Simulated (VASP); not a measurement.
# P in VASP: further runs, part 2 of 2

VASP 6.6.1. Earlier steps stand in the parts before.

### Step 4. Single point, HSE06 (biaxial xy strain +3.0%)

POSCAR reads:

```
P
1.0
    3.3791923406      0.0000000000      0.0000000000
   -1.6895961703      2.9264664112      0.0000000000
    0.0000000000      0.0000000000     25.7000000000
P
2
Direct
    0.3333333333      0.6666666667      0.4762863133
    0.6666666667      0.3333333333      0.5237136867
```

INCAR.step1 reads:

```
SYSTEM = P
PREC = Accurate ; ENCUT = 520
EDIFF = 1E-5 ; ISMEAR = 0
SIGMA = 0.01 ; LREAL = .False.
LASPH = .True. ; NELM = 80
ALGO = Normal ; ISIF = 2
LWAVE = .True. ; LCHARG = .False.
LDIPOL = .True. ; IDIPOL = 3
DIPOL = 0.5 0.5 0.500 ; NBANDS = 12
GGA = PE ; LUSENCCL = .False.
```

INCAR.step2 reads:

```
SYSTEM = P
PREC = Accurate ; ENCUT = 520
EDIFF = 1E-6 ; ISMEAR = 0
SIGMA = 0.01 ; LREAL = .False.
LASPH = .True. ; NELM = 80
ALGO = Normal ; ISIF = 2
LWAVE = .False. ; LCHARG = .False.
LDIPOL = .True. ; IDIPOL = 3
DIPOL = 0.5 0.5 0.500 ; GGA = PE
LHFCALC = .True. ; HFSCREEN = 0.2079
PRECFOCK = Normal ; NBANDS = 12
ISTART = 1 ; LUSENCCL = .False.
```

KPOINTS reads:

```
regular mesh
0
Gamma
  6 6 1
  0 0 0
```

Potentials or basis: VASP PAW PBE potentials, release 64 (P).

Started as:

```bash
$ cat potpaw_PBE.64/P/POTCAR > POTCAR
$ cp INCAR.step1 INCAR
$ mpirun -np 1 vasp_std > vasp.out
$ cp INCAR.step2 INCAR
$ mpirun -np 1 vasp_std > vasp.out
```

OUTCAR:

```text
SYSTEM = P
   PREC = Accurate
   ENCUT = 520
   EDIFF = 1E-6
   ISMEAR = 0
   LREAL = .False.
   LASPH = .True.
   NELM = 80
   ISIF = 2
   GGA = PE
   LHFCALC = .True.
   HFSCREEN = 0.2079
   PRECFOCK = Normal
   ISTART = 1

 ion  position               nearest neighbor table
   1  0.333  0.667  0.476-   2 2.30   2 2.30   2 2.30
   2  0.667  0.333  0.524-   1 2.30   1 2.30   1 2.30

  LATTYP: Found a hexagonal cell.
 ALAT       =     3.3791923406
 C/A-ratio  =     7.6053676174

  Lattice vectors:

 A1 = (   3.3791923406,   0.0000000000,   0.0000000000)
 A2 = (  -1.6895961703,   2.9264664112,   0.0000000000)
 A3 = (   0.0000000000,   0.0000000000,  25.7000000000)

Analysis of symmetry for initial positions (statically):
=====================================================================
 Subroutine PRICEL returns:
 Original cell was already a primitive cell.

 Routine SETGRP: Setting up the symmetry group for a
 hexagonal supercell.

 Subroutine GETGRP returns: Found 12 space group operations
 (whereof 12 operations were pure point group operations)
 out of a pool of 24 trial point group operations.

The static configuration has the point symmetry D_3d.

Analysis of symmetry for dynamics (positions and initial velocities):
=====================================================================
 Subroutine PRICEL returns:
 Original cell was already a primitive cell.

 Routine SETGRP: Setting up the symmetry group for a
 hexagonal supercell.

 Subroutine GETGRP returns: Found 12 space group operations
 (whereof 12 operations were pure point group operations)
 out of a pool of 24 trial point group operations.

The dynamic configuration has the point symmetry D_3d.

 Subroutine INISYM returns: Found 12 space group operations
 (whereof 12 operations are pure point group operations),
 and found     1 'primitive' translations

----------------------------------------------------------------------------------------

                                     Primitive cell

  volume of cell :     254.1497

  direct lattice vectors                    reciprocal lattice vectors
     3.379192341  0.000000000  0.000000000     0.295928701  0.170854515 -0.000000000
    -1.689596170  2.926466411  0.000000000     0.000000000  0.341709030  0.000000000
     0.000000000  0.000000000 25.700000000     0.000000000 -0.000000000  0.038910506

  length of vectors
     3.379192341  3.379192341 25.700000000     0.341709030  0.341709030  0.038910506

  position of ions in fractional coordinates (direct lattice)
     0.333333333  0.666666667  0.476286313
     0.666666667  0.333333333  0.523713687

  ion indices of the primitive-cell ions
   primitive index   ion index
                 1           1
                 2           2

----------------------------------------------------------------------------------------

 KPOINTS: regular mesh

Automatic generation of k-mesh.
 Grid dimensions read from file:
 generate k-points for:    6    6    1

 Generating k-lattice:

[... 35 lines left out ...]
   ISTART =      1    job   : 0-new  1-cont  2-samecut
   ICHARG =      0    charge: 1-file 2-atom 10-const
   ISPIN  =      1    spin polarized calculation?
   LNONCOLLINEAR =      F non collinear calculations
   LSORBIT =      F    spin-orbit coupling
   LASPH  =      T    aspherical Exc in radial PAW
   ENCUT  =  520.0 eV  38.22 Ry    6.18 a.u.   6.28  6.28 47.78*2*pi/ulx,y,z
   NELM   =     80;   NELMIN=  2; NELMDL=  0     # of ELM steps
   EDIFF  = 0.1E-05   stopping-criterion for ELM
   LREAL  =      F    real-space projection
   EDIFFG = 0.1E-04   stopping-criterion for IOM
   NSW    =      0    number of steps for IOM
   IBRION =     -1    ionic relax: 0-MD 1-quasi-New 2-CG
   NFREE  =      0    steps in history (QN), initial steepest desc. (CG)
   ISIF   =      2    stress and relaxation
   ISYM   =      3    0-nonsym 1-usesym 2-fastsym
   POTIM  = 0.5000    time-step for ionic-motion
   TEBEG  =    0.0;   TEEND  =   0.0 temperature during run
   PSTRESS=    0.0 pullay stress
   NELECT =      10.0000    total number of electrons
   NUPDOWN=      -1.0000    fix difference up-down
   EMIN   =  10.00;   EMAX   =-10.00  energy-range for DOS
   EFERMI =   0.00;   METHOD = LEGACY
   ISMEAR =     0;   SIGMA  =   0.01  broadening in eV -4-tet -1-fermi 0-gaus
   EFERMI_NEDOS =   21; number of points for ismear=-14 and -15
   IALGO  =     38    algorithm
   IMIX   =      1    mixing-type and parameters
     AMIX     =   0.40;   BMIX     =  1.00
     AMIX_MAG =   1.60;   BMIX_MAG =  1.00
  volume/ion in A,a.u.               =     127.07       857.54
  Fermi-wavevector in a.u.,A,eV,Ry     =   0.556816  1.052230  4.218404  0.310044
  Thomas-Fermi vector in A             =   1.591145
   LORBIT       =      0    0 simple, 1 ext, 2 COOP (PROOUT), +10 PAW based schemes
   GGA     = PE    functional components
   LHFCALC =     T    Hartree Fock is set to
   PRECFOCK=normal    Normal, Fast or Accurate (Low or Medium for compatibility)
   ENCUT4O =  -1.0   cutoff for four orbital integrals eV
   NKREDX  =     1    reduce k-point grid by
   NKREDY  =     1    reduce k-point grid by
   NKREDZ  =     1    reduce k-point grid by
   AEXX    =    0.2500 exact exchange contribution
   HFSCREEN=    0.2079 screening length (either q_TF or 0.3 A-1)
   HFSCREENC=   0.2079 screening length for correlation (either q_TF or 0.3 A-1)
   ENCUTFOCK=  -1.0 apply spherical cutoff to Coloumb kernel
   IVDW    =     0    specifies the selected vdW correction
   LEPSILON=     F    determine dielectric tensor
   LRPA    =     F    only Hartree local field effects (RPA)
 non-spin polarized calculation
 Gauss-broadening in eV      SIGMA  =   0.01
  energy-cutoff  :      520.00
  volume of cell :      254.15
 maximum number of plane-waves:      6860
 NGX is ok and might be reduce to    28
  NGX = 20; NGY = 20; NGZ =144

 number of electron      10.0000000 magnetization

 dipolmoment           0.000000      0.000000     -0.000000 electrons x Angstroem

 Free energy of the ion-electron system (eV)
  ---------------------------------------------------
  ext. energy  EPLUGINS =         0.00000000
  ---------------------------------------------------
  free energy    TOTEN  =       -12.75022947 eV

  energy without entropy =      -12.75022947  energy(sigma->0) =      -12.75022947

 E-fermi :  -4.8630     XC(G=0):  -1.6557

 val. band max:       -4.9189501244   @ k =   0.1667   0.1667   0.0000
 cond. band min:      -2.3351696001   @ k =   0.3333   0.0000   0.0000
 fundamental gap:      2.5837805243
 Fermi energy:        -4.8630006769

 k-point     1 :       0.0000    0.0000    0.0000
  band No.  band energies     occupation
      1     -20.0912      2.00000
      2     -11.8237      2.00000
      3      -5.4039      2.00000
      4      -5.4039      2.00000
      5      -5.1195      2.00000
      6      -1.0164      0.00000
      7      -0.4161      0.00000
      8      -0.4161      0.00000
      9       1.1743      0.00000
     10       1.5926      0.00000
     11       1.9770      0.00000
     12       2.2712      0.00000
[... 76 lines left out ...]
 k-point     7 :       0.3333    0.3333    0.0000
  band No.  band energies     occupation
      1     -15.5339      2.00000
      2     -15.5339      2.00000
      3     -10.4810      2.00000
      4      -6.8183      2.00000
      5      -6.8183      2.00000
      6      -1.7758      0.00000
      7       1.5671      0.00000
      8       1.5671      0.00000
      9       4.1557      0.00000
     10       5.3494      0.00000
     11       5.3494      0.00000
     12       5.8881      0.00000

------------------------ aborting loop because EDIFF is reached ----------------------------------------

 vacuum level on the upper side and lower side of the slab       (xc-potential included)         0.000         0.000

  FORCE on cell =-STRESS in cart. coord.  units (eV):
  Direction    XX          YY          ZZ          XY          YZ          ZX
  --------------------------------------------------------------------------------------
  -------------------------------------------------------------------------------------
  Total       -2.1140154     -2.1140154     -0.6511117      0.0000000      0.0000000      0.0000000
  in kB      -13.3269005    -13.3269005     -4.1046537      0.0000000      0.0000000      0.0000000
  external PRESSURE =     -10.2528182 kB  Pullay stress =       0.0000000 kB

 VOLUME and BASIS-vectors are now :
 -----------------------------------------------------------------------------
  energy-cutoff  :      520.00
  volume of cell :      254.15
      direct lattice vectors                 reciprocal lattice vectors
     3.379192341  0.000000000  0.000000000     0.295928701  0.170854515 -0.000000000
    -1.689596170  2.926466411  0.000000000     0.000000000  0.341709030  0.000000000
     0.000000000  0.000000000 25.700000000     0.000000000 -0.000000000  0.038910506

 POSITION                                       TOTAL-FORCE (eV/Angst)
 -----------------------------------------------------------------------------------
     -0.00000      1.95098     12.24056         0.000000     -0.000000      0.521802
      1.68960      0.97549     13.45944        -0.000000      0.000000     -0.521802
 -----------------------------------------------------------------------------------
    total drift:                               -0.000000     -0.000000      0.000000

  FREE ENERGIE OF THE ION-ELECTRON SYSTEM (eV)
  ---------------------------------------------------
  free  energy   TOTEN  =       -12.7502294677 eV

  energy  without entropy=      -12.7502294677  energy(sigma->0) =      -12.75022947

 vacuum level on the upper side and lower side of the slab         1.722         1.722
```

Run time: 5 min. Hardware: 1 × NVIDIA H100 80GB with 1 thread of AMD EPYC 7R13 (Zen 3), shared host; peak memory 1.3 GiB.

Results:

```yaml
Free_energy: -12.7502 eV
Largest_force: 0.522 eV/Å
Band_gap_on_the_k_mesh: 2.58 eV (least direct gap 2.91 eV)
```

Forces on the atoms (eV/Å):
```
P    0.000  0.000  0.522
P    0.000  0.000 -0.522
```

Caveat: the cell differs from its parent crystal (biaxial xy strain +3.0%); the PAW data sets were made with another functional, which shifts forces and pressure a little.

### Step 5. Overview

| level | cell | grid for exact exchange (PRECFOCK) | share of exact exchange | screening parameter | gap on the mesh (eV) | largest force (eV/Å) |
| --- | --- | --- | --- | --- | --- | --- |
| PBE | a = 3.281, b = 3.355, c = 25.700 Å, angles 90.0, 90.0, 119.3°, 2 atoms, uniaxial y strain +3.0% | - | - | - | 1.73 | 0.08 |
| HSE06 | a = 3.314, b = 3.314, c = 25.700 Å, angles 90.0, 90.0, 120.0°, 2 atoms, biaxial xy strain +1.0% | Normal | 0.25 | 0.2079 1/Å | 2.71 | 0.55 |
| HSE06 | a = 3.379, b = 3.379, c = 25.700 Å, angles 90.0, 90.0, 120.0°, 2 atoms, biaxial xy strain +3.0% | Normal | 0.25 | 0.2079 1/Å | 2.58 | 0.52 |

Alike in all rows: task single point; potentials or basis VASP PAW PBE potentials, release 64 (P); no spin polarisation; k mesh 6 × 6 × 1; cutoff (eV) 520; smearing gaussian 0.01 eV.

Caveats: the PAW data sets were made with another functional, which shifts forces and pressure a little (at least some runs).

Absolute energies hang on the potentials; compare differences alone.
